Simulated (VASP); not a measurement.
# SrTlI3 (perovskite type (invented)) (Pm-3m) in VASP: a series of runs

SrTlI3 (perovskite type (invented)) is run at these levels: PBEsol, RPBE; tasks: single point, relaxation of cell and atoms.

All numbers are computed with VASP 6.6.1; they aren't measurements. Logs are shortened: lines on timing, memory, paths and dates and some standing lists are left out, and cuts for length are marked.

**1. The cell of the first run**

It takes space group Pm-3m (No. 221, cubic). Conventional cell: a = 6.231 Å, b = 6.231 Å, c = 6.231 Å, α = 90.00°, β = 90.00°, γ = 90.00°. Tl (site symmetry m-3m) has 12 I at 4.41 Å and 8 Sr at 5.40 Å within 5.8 Å. Within 4.1 Å of Sr (site symmetry m-3m) lie 6 I at 3.12 Å. I (site symmetry 4/mmm) has 2 Sr at 3.12 Å within 4.1 Å.

**2. Single point, PBEsol (strain hydro of -0.005)**

The input, INCAR:

```
SYSTEM = SrTlI3
  ALGO = Normal
  EDIFF = 1E-6
  ENCUT = 520
  GGA = PS
  ISIF = 2
  ISMEAR = 0
  LASPH = .TRUE.
  LCHARG = .TRUE.
  LELF = .TRUE.
  LREAL = .FALSE.
  LVHAR = .TRUE.
  LWAVE = .FALSE.
  NBANDS = 30
  NELM = 80
  PREC = Accurate
  SIGMA = 0.01
```

The input, KPOINTS:

```
k-points
0
G
  4 4 4
  0 0 0
```

The input, POSCAR:

```
SrTlI3
1.0
    6.2307105192      0.0000000000      0.0000000000
    0.0000000000      6.2307105192      0.0000000000
    0.0000000000      0.0000000000      6.2307105192
Tl Sr I
1 1 3
Direct
    0.0000000000      0.0000000000      0.0000000000
    0.5000000000      0.5000000000      0.5000000000
    0.5000000000      0.5000000000      0.0000000000
    0.5000000000      0.0000000000      0.5000000000
    0.0000000000      0.5000000000      0.5000000000
```

Potentials or basis: VASP PAW PBE potentials, release 64 (Tl_d, Sr_sv, I).

Run with:

```bash
$ cat potpaw_PBE.64/Tl_d/POTCAR potpaw_PBE.64/Sr_sv/POTCAR potpaw_PBE.64/I/POTCAR > POTCAR
$ mpirun -np 1 vasp_std > vasp.out
```

OUTCAR:

```text
SYSTEM = SrTlI3
   EDIFF = 1E-6
   ENCUT = 520
   GGA = PS
   ISIF = 2
   ISMEAR = 0
   LASPH = .TRUE.
   LREAL = .FALSE.
   NELM = 80
   PREC = Accurate

 ion  position               nearest neighbor table
   1  0.000  0.000  0.000-
   2  0.500  0.500  0.500-   3 3.12   4 3.12   5 3.12   3 3.12   4 3.12   5 3.12
   3  0.500  0.500  0.000-   2 3.12   2 3.12
   4  0.500  0.000  0.500-   2 3.12   2 3.12
   5  0.000  0.500  0.500-   2 3.12   2 3.12

  LATTYP: Found a simple cubic cell.
 ALAT       =     6.2307105192

  Lattice vectors:

 A1 = (   6.2307105192,   0.0000000000,   0.0000000000)
 A2 = (   0.0000000000,   6.2307105192,   0.0000000000)
 A3 = (   0.0000000000,   0.0000000000,   6.2307105192)

Analysis of symmetry for initial positions (statically):
=====================================================================
 Subroutine PRICEL returns:
 Original cell was already a primitive cell.

 Routine SETGRP: Setting up the symmetry group for a
 simple cubic supercell.

 Subroutine GETGRP returns: Found 48 space group operations
 (whereof 48 operations were pure point group operations)
 out of a pool of 48 trial point group operations.

The static configuration has the point symmetry O_h .

Analysis of symmetry for dynamics (positions and initial velocities):
=====================================================================
 Subroutine PRICEL returns:
 Original cell was already a primitive cell.

 Routine SETGRP: Setting up the symmetry group for a
 simple cubic supercell.

 Subroutine GETGRP returns: Found 48 space group operations
 (whereof 48 operations were pure point group operations)
 out of a pool of 48 trial point group operations.

The dynamic configuration has the point symmetry O_h .

 Subroutine INISYM returns: Found 48 space group operations
 (whereof 48 operations are pure point group operations),
 and found     1 'primitive' translations

----------------------------------------------------------------------------------------

                                     Primitive cell

  volume of cell :     241.8871

  direct lattice vectors                    reciprocal lattice vectors
     6.230710519  0.000000000  0.000000000     0.160495339  0.000000000  0.000000000
     0.000000000  6.230710519  0.000000000     0.000000000  0.160495339  0.000000000
     0.000000000  0.000000000  6.230710519     0.000000000  0.000000000  0.160495339

  length of vectors
     6.230710519  6.230710519  6.230710519     0.160495339  0.160495339  0.160495339

  position of ions in fractional coordinates (direct lattice)
     0.000000000  0.000000000  0.000000000
     0.500000000  0.500000000  0.500000000
     0.500000000  0.500000000  0.000000000
     0.500000000  0.000000000  0.500000000
     0.000000000  0.500000000  0.500000000

  ion indices of the primitive-cell ions
   primitive index   ion index
                 1           1
                 2           2
                 3           3
                 4           4
                 5           5

----------------------------------------------------------------------------------------

 KPOINTS: k-points

Automatic generation of k-mesh.
 Grid dimensions read from file:
 generate k-points for:    4    4    4

 Generating k-lattice:

  Cartesian coordinates                     Fractional coordinates (reciprocal lattice)
     0.040123835  0.000000000  0.000000000     0.250000000  0.000000000  0.000000000
     0.000000000  0.040123835  0.000000000     0.000000000  0.250000000  0.000000000
     0.000000000  0.000000000  0.040123835     0.000000000  0.000000000  0.250000000

  Length of vectors
     0.040123835  0.040123835  0.040123835

  Shift w.r.t. Gamma in fractional coordinates (k-lattice)
     0.000000000  0.000000000  0.000000000

 Subroutine IBZKPT returns following result:
 ===========================================

 Found     10 irreducible k-points:

 Following reciprocal coordinates:
            Coordinates               Weight
  0.000000  0.000000  0.000000      1.000000
  0.250000  0.000000  0.000000      6.000000
  0.500000  0.000000  0.000000      3.000000
  0.250000  0.250000  0.000000     12.000000
  0.500000  0.250000  0.000000     12.000000
  0.500000  0.500000  0.000000      3.000000
  0.250000  0.250000  0.250000      8.000000
  0.500000  0.250000  0.250000     12.000000
  0.500000  0.500000  0.250000      6.000000
  0.500000  0.500000  0.500000      1.000000
   k-points           NKPTS =     10   k-points in BZ     NKDIM =     10   number of bands    NBANDS=     30
   number of dos      NEDOS =    301   number of ions     NIONS =      5
   total plane-waves  NPLWV = 110592
   dimension x,y,z NGX =    48 NGY =   48 NGZ =   48
   dimension x,y,z NGXF=    96 NGYF=   96 NGZF=   96
   ions per type =               1   1   3
   NGX,Y,Z   is equivalent  to a cutoff of  12.81, 12.81, 12.81 a.u.
   NGXF,Y,Z  is equivalent  to a cutoff of  25.61, 25.61, 25.61 a.u.
 SYSTEM =  SrTlI3
   PREC   = accura    normal or accurate (medium, high low for compatibility)
   ISTART =      0    job   : 0-new  1-cont  2-samecut
   ICHARG =      2    charge: 1-file 2-atom 10-const
   ISPIN  =      1    spin polarized calculation?
   LNONCOLLINEAR =      F non collinear calculations
   LSORBIT =      F    spin-orbit coupling
   LASPH  =      T    aspherical Exc in radial PAW
   ENCUT  =  520.0 eV  38.22 Ry    6.18 a.u.  11.58 11.58 11.58*2*pi/ulx,y,z
   NELM   =     80;   NELMIN=  2; NELMDL= -5     # of ELM steps
   EDIFF  = 0.1E-05   stopping-criterion for ELM
   LREAL  =      F    real-space projection
   EDIFFG = 0.1E-04   stopping-criterion for IOM
   NSW    =      0    number of steps for IOM
   IBRION =     -1    ionic relax: 0-MD 1-quasi-New 2-CG
   NFREE  =      0    steps in history (QN), initial steepest desc. (CG)
   ISIF   =      2    stress and relaxation
   ISYM   =      2    0-nonsym 1-usesym 2-fastsym
   POTIM  = 0.5000    time-step for ionic-motion
   TEBEG  =    0.0;   TEEND  =   0.0 temperature during run
   PSTRESS=    0.0 pullay stress
   NELECT =      44.0000    total number of electrons
   NUPDOWN=      -1.0000    fix difference up-down
   EMIN   =  10.00;   EMAX   =-10.00  energy-range for DOS
   EFERMI =   0.00;   METHOD = LEGACY
   ISMEAR =     0;   SIGMA  =   0.01  broadening in eV -4-tet -1-fermi 0-gaus
   EFERMI_NEDOS =   21; number of points for ismear=-14 and -15
   IALGO  =     38    algorithm
   IMIX   =      4    mixing-type and parameters
     AMIX     =   0.40;   BMIX     =  1.00
     AMIX_MAG =   1.60;   BMIX_MAG =  1.00
  volume/ion in A,a.u.               =      48.38       326.47
  Fermi-wavevector in a.u.,A,eV,Ry     =   0.927587  1.752886 11.706701  0.860418
  Thomas-Fermi vector in A             =   2.053673
   LORBIT       =      0    0 simple, 1 ext, 2 COOP (PROOUT), +10 PAW based schemes
   GGA     = PS    functional components
   LHFCALC =     F    Hartree Fock is set to
   AEXX    =    0.0000 exact exchange contribution
   IVDW    =     0    specifies the selected vdW correction
   LEPSILON=     F    determine dielectric tensor
   LRPA    =     F    only Hartree local field effects (RPA)
 non-spin polarized calculation
 Gauss-broadening in eV      SIGMA  =   0.01
  energy-cutoff  :      520.00
  volume of cell :      241.89
 maximum number of plane-waves:      6619
 NGX is ok and might be reduce to    48
   NGX = 23   NGY = 23   NGZ = 23

 number of electron      43.9999991 magnetization

 Free energy of the ion-electron system (eV)
  ---------------------------------------------------
  ext. energy  EPLUGINS =         0.00000000
  ---------------------------------------------------
  free energy    TOTEN  =       -15.03582028 eV

  energy without entropy =      -15.03582028  energy(sigma->0) =      -15.03582028

 E-fermi :   0.8479     XC(G=0):  -7.5302

 val. band max:        0.7480879255   @ k =   0.5000   0.5000   0.5000
 cond. band min:       3.2132959162   @ k =   0.5000   0.0000   0.0000
 fundamental gap:      2.4652079907
 Fermi energy:         0.8478510064

 k-point     1 :       0.0000    0.0000    0.0000
  band No.  band energies     occupation
      1     -32.8642      2.00000
      2     -15.0045      2.00000
      3     -15.0045      2.00000
      4     -15.0045      2.00000
      5     -10.4841      2.00000
      6     -10.2315      2.00000
[... 22 lines left out ...]
     29       5.5739      0.00000
     30       6.3962      0.00000

 k-point     2 :       0.2500    0.0000    0.0000
  band No.  band energies     occupation
      1     -32.8642      2.00000
      2     -15.0288      2.00000
      3     -15.0041      2.00000
      4     -15.0041      2.00000
      5     -10.4198      2.00000
      6     -10.2225      2.00000
[... 22 lines left out ...]
     29       6.0358      0.00000
     30       6.6111      0.00000

 k-point     3 :       0.5000    0.0000    0.0000
  band No.  band energies     occupation
      1     -32.8643      2.00000
      2     -15.0526      2.00000
      3     -15.0038      2.00000
      4     -15.0038      2.00000
      5     -10.3680      2.00000
      6     -10.2160      2.00000
[... 22 lines left out ...]
     29       6.2610      0.00000
     30       6.6181      0.00000

 k-point     4 :       0.2500    0.2500    0.0000
  band No.  band energies     occupation
      1     -32.8643      2.00000
      2     -15.0286      2.00000
      3     -15.0283      2.00000
      4     -15.0038      2.00000
      5     -10.3550      2.00000
      6     -10.2174      2.00000
[... 154 lines left out ...]
     29       7.1493      0.00000
     30       7.2633      0.00000

 k-point     9 :       0.5000    0.5000    0.2500
  band No.  band energies     occupation
      1     -32.8643      2.00000
      2     -15.0514      2.00000
      3     -15.0514      2.00000
      4     -15.0273      2.00000
      5     -10.2484      2.00000
      6     -10.2194      2.00000
[... 22 lines left out ...]
     29       7.1499      0.00000
     30       7.4488      0.00000

 k-point    10 :       0.5000    0.5000    0.5000
  band No.  band energies     occupation
      1     -32.8643      2.00000
      2     -15.0511      2.00000
      3     -15.0511      2.00000
      4     -15.0511      2.00000
      5     -10.2291      2.00000
      6     -10.2291      2.00000
[... 22 lines left out ...]
     29       7.2406      0.00000
     30       7.2406      0.00000

------------------------ aborting loop because EDIFF is reached ----------------------------------------

  FORCE on cell =-STRESS in cart. coord.  units (eV):
  Direction    XX          YY          ZZ          XY          YZ          ZX
  --------------------------------------------------------------------------------------
  -------------------------------------------------------------------------------------
  Total        0.4420406      0.4420406      0.4420406      0.0000000      0.0000000      0.0000000
  in kB        2.9279256      2.9279256      2.9279256      0.0000000      0.0000000      0.0000000
  external PRESSURE =       2.9279256 kB  Pullay stress =       0.0000000 kB

 VOLUME and BASIS-vectors are now :
 -----------------------------------------------------------------------------
  energy-cutoff  :      520.00
  volume of cell :      241.89
      direct lattice vectors                 reciprocal lattice vectors
     6.230710519  0.000000000  0.000000000     0.160495339  0.000000000  0.000000000
     0.000000000  6.230710519  0.000000000     0.000000000  0.160495339  0.000000000
     0.000000000  0.000000000  6.230710519     0.000000000  0.000000000  0.160495339

 POSITION                                       TOTAL-FORCE (eV/Angst)
 -----------------------------------------------------------------------------------
      0.00000      0.00000      0.00000         0.000000      0.000000      0.000000
      3.11536      3.11536      3.11536         0.000000      0.000000      0.000000
      3.11536      3.11536      0.00000         0.000000      0.000000      0.000000
      3.11536      0.00000      3.11536         0.000000      0.000000      0.000000
      0.00000      3.11536      3.11536         0.000000      0.000000      0.000000
 -----------------------------------------------------------------------------------
    total drift:                                0.000000     -0.000000     -0.000000

  FREE ENERGIE OF THE ION-ELECTRON SYSTEM (eV)
  ---------------------------------------------------
  free  energy   TOTEN  =       -15.0358202849 eV

  energy  without entropy=      -15.0358202849  energy(sigma->0) =      -15.03582028
```

Wall time 56 s (1 thread of Intel Xeon Platinum 8559C (Emerald Rapids), shared host); peak memory 0.36 GiB.

What came out:

| Property | Result |
| --- | --- |
| Free energy | -15.0358 eV |
| Pressure | 0.3 GPa |
| Band gap on the k mesh | 2.47 eV (least direct gap 2.81 eV) |

Levels at points of the mesh, in eV from the valence-band top:
```csv
k point,band 18,band 19,band 20,band 21,band 22,band 23,band 24,band 25,band 26,band 27
"(0.00, 0.00, 0.00)",-0.60,-0.60,-0.31,-0.31,-0.31,3.69,3.69,3.69,4.01,4.01
"(0.50, 0.00, 0.00)",-1.06,-0.86,-0.73,-0.37,-0.37,2.47,3.27,3.27,4.11,5.39
"(0.50, 0.50, 0.00)",-1.06,-1.06,-0.97,-0.97,0.00,2.80,3.21,3.21,5.49,5.49
"(0.50, 0.50, 0.50)",-1.47,-1.47,0.00,0.00,0.00,3.64,3.64,3.64,5.76,5.76
```

Caveat: the cell differs from its parent crystal (strain hydro of -0.005); the PAW data sets were made with another functional, which shifts forces and pressure a little; spin-orbit coupling is left out, which moves the levels of the heavy elements.

**3. Single point, PBEsol**

This run uses another cell than the first one, of 49.13 Å³/atom.

The input, INCAR:

```
  PREC = Accurate
  ENCUT = 520
  EDIFF = 1E-6
  ISMEAR = 0
  SIGMA = 0.02
  LREAL = False
  LASPH = True
  NELM = 60
  ALGO = Normal
  ISIF = 2
  LWAVE = False
  LCHARG = False
  GGA = PS
  NBANDS = 30
```

The input, KPOINTS:

```
Automatic mesh
0
Gamma
  6 6 6
```

POSCAR: that of step 2 with these lines changed.

```diff
@@ -2,5 +2,5 @@
 1.0
-    6.2307105192      0.0000000000      0.0000000000
-    0.0000000000      6.2307105192      0.0000000000
-    0.0000000000      0.0000000000      6.2307105192
+    6.2629892074      0.0000000000      0.0000000000
+    0.0000000000      6.2629892074      0.0000000000
+    0.0000000000      0.0000000000      6.2629892074
 Tl Sr I
```

Potentials or basis: VASP PAW PBE potentials, release 64 (Tl_d, Sr_sv, I).

Run with:

```bash
$ cat potpaw_PBE.64/Tl_d/POTCAR potpaw_PBE.64/Sr_sv/POTCAR potpaw_PBE.64/I/POTCAR > POTCAR
$ mpirun -np 1 vasp_std > vasp.out
```

Run time: 1.8 min. Hardware: 1 thread of Intel Xeon Platinum 8559C (Emerald Rapids), shared host; peak memory 0.41 GiB.

The run converged. Its results:

| Quantity | Value |
| --- | --- |
| Free energy | -15.0409 eV |
| Pressure | 0.0 GPa |
| Band gap on the k mesh | 2.47 eV (least direct gap 2.81 eV) |

Levels at points of the mesh, in eV from the valence-band top:
| k point | band 18 | band 19 | band 20 | band 21 | band 22 | band 23 | band 24 | band 25 | band 26 | band 27 |
| --- | --- | --- | --- | --- | --- | --- | --- | --- | --- | --- |
| (0.00, 0.00, 0.00) | -0.58 | -0.58 | -0.31 | -0.31 | -0.31 | 3.66 | 3.66 | 3.66 | 4.03 | 4.03 |
| (0.50, 0.00, 0.00) | -1.03 | -0.85 | -0.71 | -0.36 | -0.36 | 2.47 | 3.25 | 3.25 | 4.13 | 5.33 |
| (0.50, 0.50, 0.00) | -1.03 | -1.03 | -0.94 | -0.94 | 0.00 | 2.80 | 3.19 | 3.19 | 5.47 | 5.47 |
| (0.50, 0.50, 0.50) | -1.44 | -1.44 | 0.00 | 0.00 | 0.00 | 3.61 | 3.61 | 3.61 | 5.74 | 5.74 |

Caveat: the PAW data sets were made with another functional, which shifts forces and pressure a little; spin-orbit coupling is left out, which moves the levels of the heavy elements.

(Continued in part 2 of 3.)
